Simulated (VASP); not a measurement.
Here is the system:

```
CELL_PARAMETERS angstrom
      0.00000     2.57000     2.57000
      2.57000     0.00000     2.57000
      2.57000     2.57000     0.00000
ATOMIC_POSITIONS crystal
  Li 0.03891 0.96109 0.96109
  Cl 0.50000 0.50000 0.50000
```

Level of theory: PBE GGA, VASP's PBE PAW potentials (set 64) (plane waves; VASP). Numerical set-up: 600 eV cut-off, 8×8×8 Γ-centred mesh, Gaussian smearing of 0.050 eV, potentials Li_sv Cl.

Problem. What does the run give for the energy per atom (σ→0), largest force, band gap (on the k-mesh) with the smallest direct gap where there is one?

Solution. 
```yaml
band gap (on the k-mesh): 6.28 eV
smallest direct gap (on the k-mesh): 6.28 eV
energy per atom (σ→0): -3685 meV/atom
largest_force: 0.179 eV/Å
```

The compound is LiCl in the rock salt structure. This cell was strained or had an atom moved on purpose.
